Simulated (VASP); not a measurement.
# Li3TeCl (Pm-3m) in VASP: a series of runs, part 2 of 2

VASP 6.6.1. Earlier steps stand in the parts before.

## 3. Single point, PBEsol (strain hydro of +0.005)

The input, INCAR:

```
PREC     = Accurate       # precision mode
ENCUT    = 520            # plane-wave cutoff, eV
EDIFF    = 1E-7           # SCF threshold, eV
ISMEAR   = 0              # smearing method
SIGMA    = 0.01           # smearing width, eV
LREAL    = F              # projectors in reciprocal space
LASPH    = T              # aspherical terms in the spheres
NELM     = 100            # most SCF steps
ALGO     = Normal         # electronic algorithm
ISIF     = 2              # what is computed and relaxed
LWAVE    = F              # write WAVECAR
LCHARG   = F              # write CHGCAR
GGA      = PS             # functional
NBANDS   = 19             # bands
```

The input, KPOINTS:

```
regular mesh
0
Gamma
  4 4 4
```

The input, POSCAR:

```
Li3TeCl
1.0
    5.1623866838      0.0000000000      0.0000000000
    0.0000000000      5.1623866838      0.0000000000
    0.0000000000      0.0000000000      5.1623866838
Cl Te Li
1 1 3
Direct
    0.0000000000      0.0000000000      0.0000000000
    0.5000000000      0.5000000000      0.5000000000
    0.5000000000      0.5000000000      0.0000000000
    0.5000000000      0.0000000000      0.5000000000
    0.0000000000      0.5000000000      0.5000000000
```

Potentials or basis: VASP PAW PBE potentials, release 64 (Cl, Te, Li_sv).

On the command line:

```console
$ cat potpaw_PBE.64/Cl/POTCAR potpaw_PBE.64/Te/POTCAR potpaw_PBE.64/Li_sv/POTCAR > POTCAR
$ mpirun -np 1 vasp_std > vasp.out
```

OUTCAR:

```text
PREC = Accurate
   ENCUT = 520
   EDIFF = 1E-7
   ISMEAR = 0
   LREAL = F
   LASPH = T
   NELM = 100
   ISIF = 2
   GGA = PS

 ion  position               nearest neighbor table
   1  0.000  0.000  0.000-
   2  0.500  0.500  0.500-   3 2.58   4 2.58   5 2.58   3 2.58   4 2.58   5 2.58
   3  0.500  0.500  0.000-   2 2.58   2 2.58
   4  0.500  0.000  0.500-   2 2.58   2 2.58
   5  0.000  0.500  0.500-   2 2.58   2 2.58

  LATTYP: Found a simple cubic cell.
 ALAT       =     5.1623866838

  Lattice vectors:

 A1 = (   5.1623866838,   0.0000000000,   0.0000000000)
 A2 = (   0.0000000000,   5.1623866838,   0.0000000000)
 A3 = (   0.0000000000,   0.0000000000,   5.1623866838)

Analysis of symmetry for initial positions (statically):
=====================================================================
 Subroutine PRICEL returns:
 Original cell was already a primitive cell.

 Routine SETGRP: Setting up the symmetry group for a
 simple cubic supercell.

 Subroutine GETGRP returns: Found 48 space group operations
 (whereof 48 operations were pure point group operations)
 out of a pool of 48 trial point group operations.

The static configuration has the point symmetry O_h .

Analysis of symmetry for dynamics (positions and initial velocities):
=====================================================================
 Subroutine PRICEL returns:
 Original cell was already a primitive cell.

 Routine SETGRP: Setting up the symmetry group for a
 simple cubic supercell.

 Subroutine GETGRP returns: Found 48 space group operations
 (whereof 48 operations were pure point group operations)
 out of a pool of 48 trial point group operations.

[... 107 lines left out ...]
   EFERMI_NEDOS =   21; number of points for ismear=-14 and -15
   IALGO  =     38    algorithm
   IMIX   =      4    mixing-type and parameters
     AMIX     =   0.40;   BMIX     =  1.00
     AMIX_MAG =   1.60;   BMIX_MAG =  1.00
  volume/ion in A,a.u.               =      27.52       185.69
  Fermi-wavevector in a.u.,A,eV,Ry     =   0.888584  1.679180 10.742911  0.789582
  Thomas-Fermi vector in A             =   2.010033
   LORBIT       =      0    0 simple, 1 ext, 2 COOP (PROOUT), +10 PAW based schemes
   GGA     = PS    functional components
   LHFCALC =     F    Hartree Fock is set to
   AEXX    =    0.0000 exact exchange contribution
   IVDW    =     0    specifies the selected vdW correction
   LEPSILON=     F    determine dielectric tensor
   LRPA    =     F    only Hartree local field effects (RPA)
 non-spin polarized calculation
 Gauss-broadening in eV      SIGMA  =   0.01
  energy-cutoff  :      520.00
  volume of cell :      137.58
 maximum number of plane-waves:      3743
 NGX is ok and might be reduce to    40
   NGX = 19   NGY = 19   NGZ = 19

 number of electron      21.9999989 magnetization

 Free energy of the ion-electron system (eV)
  ---------------------------------------------------
  ext. energy  EPLUGINS =         0.00000000
  ---------------------------------------------------
  free energy    TOTEN  =       -16.29669986 eV

  energy without entropy =      -16.29669986  energy(sigma->0) =      -16.29669986

 E-fermi :  -0.3448     XC(G=0):  -7.1092

 val. band max:       -0.4098202351   @ k =   0.5000   0.5000   0.0000
 cond. band min:       2.9166378794   @ k =   0.0000   0.0000   0.0000
 fundamental gap:      3.3264581145
 Fermi energy:        -0.3448199393

 k-point     1 :       0.0000    0.0000    0.0000
  band No.  band energies     occupation
      1     -44.9253      2.00000
      2     -44.9224      2.00000
      3     -44.9224      2.00000
      4     -12.6937      2.00000
      5      -9.4671      2.00000
      6      -1.7115      2.00000
[... 197 lines left out ...]
      6      -1.3898      2.00000
[... 11 lines left out ...]
     18       8.0552      0.00000
     19       8.0553      0.00000

------------------------ aborting loop because EDIFF is reached ----------------------------------------

  FORCE on cell =-STRESS in cart. coord.  units (eV):
  Direction    XX          YY          ZZ          XY          YZ          ZX
  --------------------------------------------------------------------------------------
  -------------------------------------------------------------------------------------
  Total       -0.2299494     -0.2299494     -0.2299494      0.0000000      0.0000000     -0.0000000
  in kB       -2.6778810     -2.6778810     -2.6778810      0.0000000      0.0000000     -0.0000000
  external PRESSURE =      -2.6778810 kB  Pullay stress =       0.0000000 kB

 VOLUME and BASIS-vectors are now :
 -----------------------------------------------------------------------------
  energy-cutoff  :      520.00
  volume of cell :      137.58
      direct lattice vectors                 reciprocal lattice vectors
     5.162386684  0.000000000  0.000000000     0.193708852  0.000000000  0.000000000
     0.000000000  5.162386684  0.000000000     0.000000000  0.193708852  0.000000000
     0.000000000  0.000000000  5.162386684     0.000000000  0.000000000  0.193708852

 POSITION                                       TOTAL-FORCE (eV/Angst)
 -----------------------------------------------------------------------------------
      0.00000      0.00000      0.00000         0.000000      0.000000      0.000000
      2.58119      2.58119      2.58119         0.000000      0.000000      0.000000
      2.58119      2.58119      0.00000         0.000000      0.000000      0.000000
      2.58119      0.00000      2.58119         0.000000      0.000000      0.000000
      0.00000      2.58119      2.58119         0.000000      0.000000      0.000000
 -----------------------------------------------------------------------------------
    total drift:                                0.000000      0.000000     -0.000000

  FREE ENERGIE OF THE ION-ELECTRON SYSTEM (eV)
  ---------------------------------------------------
  free  energy   TOTEN  =       -16.2966998602 eV

  energy  without entropy=      -16.2966998602  energy(sigma->0) =      -16.29669986
```

OSZICAR:

```text
N       E                     dE             d eps       ncg     rms          rms(c)
DAV:   1     0.112658590154E+03    0.11266E+03   -0.90349E+03   380   0.104E+03
DAV:   2     0.158622261528E+01   -0.11107E+03   -0.10717E+03   492   0.226E+02
DAV:   3    -0.154470161632E+02   -0.17033E+02   -0.16941E+02   611   0.607E+01
DAV:   4    -0.166889089997E+02   -0.12419E+01   -0.12350E+01   634   0.205E+01
DAV:   5    -0.167776926178E+02   -0.88784E-01   -0.88774E-01   559   0.406E+00    0.375E+00
DAV:   6    -0.163117568826E+02    0.46594E+00   -0.74902E-01   413   0.347E+00    0.257E+00
DAV:   7    -0.162703940254E+02    0.41363E-01   -0.32601E-01   524   0.212E+00    0.143E+00
DAV:   8    -0.162937378305E+02   -0.23344E-01   -0.84380E-02   547   0.142E+00    0.330E-01
DAV:   9    -0.162949252628E+02   -0.11874E-02   -0.72992E-03   546   0.426E-01    0.224E-01
DAV:  10    -0.162966539740E+02   -0.17287E-02   -0.25007E-03   428   0.258E-01    0.111E-01
DAV:  11    -0.162966346862E+02    0.19288E-04   -0.10430E-04   573   0.601E-02    0.805E-02
DAV:  12    -0.162966961301E+02   -0.61444E-04   -0.12479E-04   423   0.508E-02    0.220E-02
DAV:  13    -0.162966984267E+02   -0.22966E-05   -0.61634E-06   549   0.142E-02    0.896E-03
DAV:  14    -0.162967002511E+02   -0.18244E-05   -0.17186E-06   435   0.683E-03    0.960E-03
DAV:  15    -0.162966999393E+02    0.31179E-06   -0.29957E-07   525   0.269E-03    0.238E-03
DAV:  16    -0.162966998602E+02    0.79091E-07   -0.26262E-08   260   0.772E-04
   1 F= -.16296700E+02 E0= -.16296700E+02  d E =-.236749E-21
```

Wall time 30 s (1 thread of Intel Xeon Platinum 8488C (Sapphire Rapids), shared host); peak memory 0.24 GiB.

Results:

* Free energy: -16.2967 eV
* Band gap on the k mesh: 3.33 eV, indirect (least direct gap 3.47 eV)

Caveat: the cutoff is under 1.25 times the usual one of these potentials, so pressure, stress and relaxed cells hold a basis-set (Pulay) error; the PAW data sets were made with another functional, which shifts forces and pressure a little; spin-orbit coupling is left out, which moves the levels of the heavy elements.
